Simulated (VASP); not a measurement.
# SrCd (Fm-3m) in VASP: single point with PBE

Aim: the single point of SrCd with PBE.

Everything below comes from runs of VASP 6.6.1. Logs are shortened: lines on timing, memory, paths and dates and some standing lists are left out, and cuts for length are marked.

## Step 1: The cell of the first run

Symmetry: Fm-3m, No. 225, cubic system. The conventional cell has a = 6.109 Å, b = 6.109 Å, c = 6.109 Å, α = 90.00°, β = 90.00°, γ = 90.00°. Within 4.0 Å of Sr (site symmetry m-3m) lie 6 Cd at 3.05 Å. Cd (site symmetry m-3m) has 6 Sr at 3.05 Å within 4.0 Å.

## Step 2: Single point, PBE

File POSCAR:

```
SrCd
1.0
    0.0000000000      3.0546660000      3.0546660000
    3.0546660000      0.0000000000      3.0546660000
    3.0546660000      3.0546660000      0.0000000000
Sr Cd
1 1
Direct
    0.0000000000      0.0000000000      0.0000000000
    0.5000000000      0.5000000000      0.5000000000
```

File INCAR.step1:

```
PREC     = Accurate       # precision mode
ENCUT    = 400            # plane-wave cutoff, eV
EDIFF    = 1E-6           # SCF threshold, eV
ISMEAR   = 0              # smearing method
SIGMA    = 0.0807         # smearing width, eV
LREAL    = F              # projectors in reciprocal space
LASPH    = T              # aspherical terms in the spheres
NELM     = 120            # most SCF steps
ALGO     = Normal         # electronic algorithm
ISIF     = 2              # what is computed and relaxed
LWAVE    = F              # write WAVECAR
LCHARG   = T              # write CHGCAR
GGA      = PE             # functional
NBANDS   = 18             # bands
GGA_COMPAT= F            
NEDOS    = 2001           # points of the DOS
LORBIT   = 11             # projections on sites
```

File KPOINTS.step1:

```
regular mesh
0
Gamma
  10 10 10
```

File INCAR.step2:

```
PREC     = Accurate       # precision mode
ENCUT    = 400            # plane-wave cutoff, eV
EDIFF    = 1E-6           # SCF threshold, eV
ISMEAR   = -5             # smearing method
SIGMA    = 0.0807         # smearing width, eV
LREAL    = F              # projectors in reciprocal space
LASPH    = T              # aspherical terms in the spheres
NELM     = 120            # most SCF steps
ALGO     = Normal         # electronic algorithm
ISIF     = 2              # what is computed and relaxed
LWAVE    = F              # write WAVECAR
LCHARG   = F              # write CHGCAR
GGA      = PE             # functional
LORBIT   = 11             # projections on sites
NEDOS    = 1001           # points of the DOS
ICHARG   = 11             # starting density
GGA_COMPAT= F
```

File KPOINTS.step2:

```
regular mesh
0
Gamma
  15 15 15
```

Potentials or basis: VASP PAW PBE potentials, release 64 (Sr_sv, Cd).

The run is started by

```
$ cat potpaw_PBE.64/Sr_sv/POTCAR potpaw_PBE.64/Cd/POTCAR > POTCAR
$ cp INCAR.step1 INCAR
$ cp KPOINTS.step1 KPOINTS
$ mpirun -np 1 vasp_std > vasp.out
$ cp INCAR.step2 INCAR
$ cp KPOINTS.step2 KPOINTS
$ mpirun -np 1 vasp_std > vasp.out
```

OUTCAR:

```text
PREC = Accurate
   ENCUT = 400
   EDIFF = 1E-6
   ISMEAR = -5
   LREAL = F
   LASPH = T
   NELM = 120
   ISIF = 2
   GGA = PE
   LORBIT = 11
   ICHARG = 11

 ion  position               nearest neighbor table
   1  0.000  0.000  0.000-   2 3.05   2 3.05   2 3.05   2 3.05   2 3.05   2 3.05
   2  0.500  0.500  0.500-   1 3.05   1 3.05   1 3.05   1 3.05   1 3.05   1 3.05

  LATTYP: Found a face centered cubic cell.
 ALAT       =     6.1093320000

  Lattice vectors:

 A1 = (   0.0000000000,   3.0546660000,   3.0546660000)
 A2 = (   3.0546660000,   0.0000000000,   3.0546660000)
 A3 = (   3.0546660000,   3.0546660000,   0.0000000000)

Analysis of symmetry for initial positions (statically):
=====================================================================
 Subroutine PRICEL returns:
 Original cell was already a primitive cell.

 Routine SETGRP: Setting up the symmetry group for a
 face centered cubic supercell.

 Subroutine GETGRP returns: Found 48 space group operations
 (whereof 48 operations were pure point group operations)
 out of a pool of 48 trial point group operations.

The static configuration has the point symmetry O_h .

Analysis of symmetry for dynamics (positions and initial velocities):
=====================================================================
 Subroutine PRICEL returns:
 Original cell was already a primitive cell.

 Routine SETGRP: Setting up the symmetry group for a
 face centered cubic supercell.

 Subroutine GETGRP returns: Found 48 space group operations
 (whereof 48 operations were pure point group operations)
 out of a pool of 48 trial point group operations.

The dynamic configuration has the point symmetry O_h .

 Subroutine INISYM returns: Found 48 space group operations
 (whereof 48 operations are pure point group operations),
 and found     1 'primitive' translations

----------------------------------------------------------------------------------------

                                     Primitive cell

  volume of cell :      57.0061

  direct lattice vectors                    reciprocal lattice vectors
     0.000000000  3.054666000  3.054666000    -0.163684017  0.163684017  0.163684017
     3.054666000  0.000000000  3.054666000     0.163684017 -0.163684017  0.163684017
     3.054666000  3.054666000  0.000000000     0.163684017  0.163684017 -0.163684017

  length of vectors
     4.319950086  4.319950086  4.319950086     0.283509033  0.283509033  0.283509033

  position of ions in fractional coordinates (direct lattice)
     0.000000000  0.000000000  0.000000000
     0.500000000  0.500000000  0.500000000

  ion indices of the primitive-cell ions
   primitive index   ion index
                 1           1
                 2           2

----------------------------------------------------------------------------------------

 KPOINTS: regular mesh

Automatic generation of k-mesh.
 Grid dimensions read from file:
 generate k-points for:   15   15   15

 Generating k-lattice:

  Cartesian coordinates                     Fractional coordinates (reciprocal lattice)
    -0.010912268  0.010912268  0.010912268     0.066666667  0.000000000  0.000000000
     0.010912268 -0.010912268  0.010912268     0.000000000  0.066666667  0.000000000
     0.010912268  0.010912268 -0.010912268     0.000000000  0.000000000  0.066666667

  Length of vectors
     0.018900602  0.018900602  0.018900602

  Shift w.r.t. Gamma in fractional coordinates (k-lattice)
     0.000000000  0.000000000  0.000000000

 TETIRR: Found    484 inequivalent tetrahedra from    20250

 Subroutine IBZKPT returns following result:
 ===========================================

 Found    120 irreducible k-points:

 Following reciprocal coordinates:
            Coordinates               Weight
  0.000000  0.000000  0.000000      1.000000
  0.066667  0.000000  0.000000      8.000000
  0.133333  0.000000  0.000000      8.000000
  0.200000  0.000000  0.000000      8.000000
  0.266667  0.000000  0.000000      8.000000
  0.333333  0.000000  0.000000      8.000000
[... 16 lines left out ...]
  0.133333  0.133333  0.000000      6.000000
  0.200000  0.133333  0.000000     24.000000
 [... further k-points ...]
   k-points           NKPTS =    120   k-points in BZ     NKDIM =    120   number of bands    NBANDS=     15
   number of dos      NEDOS =   1001   number of ions     NIONS =      2
   total plane-waves  NPLWV =  21952
   dimension x,y,z NGX =    28 NGY =   28 NGZ =   28
   dimension x,y,z NGXF=    56 NGYF=   56 NGZF=   56
   ions per type =               1   1
   NGX,Y,Z   is equivalent  to a cutoff of  10.78, 10.78, 10.78 a.u.
   NGXF,Y,Z  is equivalent  to a cutoff of  21.55, 21.55, 21.55 a.u.
 SYSTEM =  unknown system
   PREC   = accura    normal or accurate (medium, high low for compatibility)
   ISTART =      0    job   : 0-new  1-cont  2-samecut
   ICHARG =     11    charge: 1-file 2-atom 10-const
   ISPIN  =      1    spin polarized calculation?
   LNONCOLLINEAR =      F non collinear calculations
   LSORBIT =      F    spin-orbit coupling
   LASPH  =      T    aspherical Exc in radial PAW
   ENCUT  =  400.0 eV  29.40 Ry    5.42 a.u.   7.04  7.04  7.04*2*pi/ulx,y,z
   NELM   =    120;   NELMIN=  2; NELMDL=  0     # of ELM steps
   EDIFF  = 0.1E-05   stopping-criterion for ELM
   LREAL  =      F    real-space projection
   EDIFFG = 0.1E-04   stopping-criterion for IOM
   NSW    =      0    number of steps for IOM
   IBRION =     -1    ionic relax: 0-MD 1-quasi-New 2-CG
   NFREE  =      0    steps in history (QN), initial steepest desc. (CG)
   ISIF   =      2    stress and relaxation
   ISYM   =      2    0-nonsym 1-usesym 2-fastsym
   POTIM  = 0.5000    time-step for ionic-motion
   TEBEG  =    0.0;   TEEND  =   0.0 temperature during run
   PSTRESS=    0.0 pullay stress
   NELECT =      22.0000    total number of electrons
   NUPDOWN=      -1.0000    fix difference up-down
   EMIN   =  10.00;   EMAX   =-10.00  energy-range for DOS
   EFERMI =   0.00;   METHOD = LEGACY
   ISMEAR =    -5;   SIGMA  =   0.08  broadening in eV -4-tet -1-fermi 0-gaus
   EFERMI_NEDOS =   21; number of points for ismear=-14 and -15
   IALGO  =     38    algorithm
   IMIX   =      4    mixing-type and parameters
     AMIX     =   0.40;   BMIX     =  1.00
     AMIX_MAG =   1.60;   BMIX_MAG =  1.00
  volume/ion in A,a.u.               =      28.50       192.35
  Fermi-wavevector in a.u.,A,eV,Ry     =   1.191906  2.252376 19.328978  1.420640
  Thomas-Fermi vector in A             =   2.327957
   LORBIT       =     11    0 simple, 1 ext, 2 COOP (PROOUT), +10 PAW based schemes
   GGA     = PE    functional components
   LHFCALC =     F    Hartree Fock is set to
   AEXX    =    0.0000 exact exchange contribution
   IVDW    =     0    specifies the selected vdW correction
   LEPSILON=     F    determine dielectric tensor
   LRPA    =     F    only Hartree local field effects (RPA)
 non-spin polarized calculation
 Fermi weights with tetrahedron method with Bloechl corrections
  energy-cutoff  :      400.00
  volume of cell :       57.01
 maximum number of plane-waves:      1048

 number of electron      21.9999993 magnetization

 Free energy of the ion-electron system (eV)
  ---------------------------------------------------
  ext. energy  EPLUGINS =         0.00000000
  ---------------------------------------------------
  free energy    TOTEN  =        -1.99868973 eV

  energy without entropy =       -1.99868973  energy(sigma->0) =       -1.99868973

 E-fermi :   2.9625     XC(G=0):  -9.6031

 val. band max:        2.9529788049   @ k =  -0.3333   0.4667   0.1333
 cond. band min:       2.9615451733   @ k =  -0.4000   0.4000   0.0667
 fundamental gap:      0.0085663685
 Fermi energy:         2.9625012660

 k-point     1 :       0.0000    0.0000    0.0000
  band No.  band energies     occupation
      1     -32.5582      2.00000
      2     -14.5828      2.00000
      3     -14.5828      2.00000
      4     -14.5828      2.00000
      5      -6.4442      2.00000
      6      -6.4442      2.00000
      7      -6.3389      2.00000
      8      -6.3389      2.00000
      9      -6.3389      2.00000
     10      -3.2776      2.00000
     11       5.7616      0.00000
     12       5.7616      0.00000
     13       5.7616      0.00000
     14       7.2775      0.00000
     15       7.2775      0.00000

 k-point     2 :       0.0667    0.0000    0.0000
  band No.  band energies     occupation
      1     -32.5575      2.00000
      2     -14.5948      2.00000
      3     -14.5856      2.00000
      4     -14.5856      2.00000
      5      -6.4355      2.00000
      6      -6.4355      2.00000
      7      -6.3365      2.00000
      8      -6.3344      2.00000
      9      -6.3344      2.00000
     10      -3.2047      2.00000
     11       5.4886      0.00000
     12       5.7395      0.00000
     13       5.7395      0.00000
     14       6.8454      0.00000
     15       6.8454      0.00000

 k-point     3 :       0.1333    0.0000    0.0000
  band No.  band energies     occupation
      1     -32.5555      2.00000
      2     -14.6283      2.00000
      3     -14.5936      2.00000
      4     -14.5936      2.00000
      5      -6.4109      2.00000
      6      -6.4109      2.00000
      7      -6.3303      2.00000
      8      -6.3224      2.00000
      9      -6.3224      2.00000
     10      -2.9895      2.00000
     11       4.8297      0.00000
     12       5.5301      0.00000
     13       5.5301      0.00000
     14       6.4982      0.00000
     15       6.4982      0.00000
[... 343 lines left out ...]
 k-point    23 :       0.1333    0.1333    0.0000
  band No.  band energies     occupation
      1     -32.5547      2.00000
      2     -14.6389      2.00000
      3     -14.5975      2.00000
      4     -14.5975      2.00000
      5      -6.4337      2.00000
      6      -6.3803      2.00000
      7      -6.3525      2.00000
      8      -6.3063      2.00000
      9      -6.3063      2.00000
     10      -2.8971      2.00000
     11       4.9866      0.00000
     12       5.2296      0.00000
     13       5.4428      0.00000
     14       5.4428      0.00000
     15       7.4122      0.00000

 k-point    24 :       0.2000    0.1333    0.0000
  band No.  band energies     occupation
      1     -32.5526      2.00000
      2     -14.6703      2.00000
      3     -14.6069      2.00000
      4     -14.6062      2.00000
      5      -6.4209      2.00000
      6      -6.3553      2.00000
      7      -6.3535      2.00000
      8      -6.2907      2.00000
      9      -6.2896      2.00000
     10      -2.6484      2.00000
     11       4.2929      0.00000
     12       4.7937      0.00000
     13       5.2765      0.00000
     14       5.6234      0.00000
     15       7.3645      0.00000

 [... further k-points ...]

------------------------ aborting loop because EDIFF is reached ----------------------------------------

  FORCE on cell =-STRESS in cart. coord.  units (eV):
  Direction    XX          YY          ZZ          XY          YZ          ZX
  --------------------------------------------------------------------------------------
  -------------------------------------------------------------------------------------
  Total        4.6626980      4.6626980      4.6626980     -0.0000000     -0.0000000      0.0000000
  in kB      131.0468788    131.0468788    131.0468788     -0.0000000     -0.0000000      0.0000000
  external PRESSURE =     131.0468788 kB  Pullay stress =       0.0000000 kB

 VOLUME and BASIS-vectors are now :
 -----------------------------------------------------------------------------
  energy-cutoff  :      400.00
  volume of cell :       57.01
      direct lattice vectors                 reciprocal lattice vectors
     0.000000000  3.054666000  3.054666000    -0.163684017  0.163684017  0.163684017
     3.054666000  0.000000000  3.054666000     0.163684017 -0.163684017  0.163684017
     3.054666000  3.054666000  0.000000000     0.163684017  0.163684017 -0.163684017

 POSITION                                       TOTAL-FORCE (eV/Angst)
 -----------------------------------------------------------------------------------
      0.00000      0.00000      0.00000         0.000000     -0.000000      0.000000
      3.05467      3.05467      3.05467        -0.000000      0.000000     -0.000000
 -----------------------------------------------------------------------------------
    total drift:                                0.000000      0.000000      0.000000

  FREE ENERGIE OF THE ION-ELECTRON SYSTEM (eV)
  ---------------------------------------------------
  free  energy   TOTEN  =        -1.9986897336 eV

  energy  without entropy=       -1.9986897336  energy(sigma->0) =       -1.99868973

 total charge

# of ion       s       p       d       tot
------------------------------------------
    1        2.052   5.776   0.257   8.085
    2        0.749   0.270   9.439  10.458
--------------------------------------------------
tot          2.801   6.046   9.697  18.543
```

It took 47 s on 1 thread of Intel Xeon 8481C, shared host; peak memory 0.21 GiB.

What came out:

```
Valence electrons inside the program's atomic spheres : Sr 8.09; Cd 10.46
```
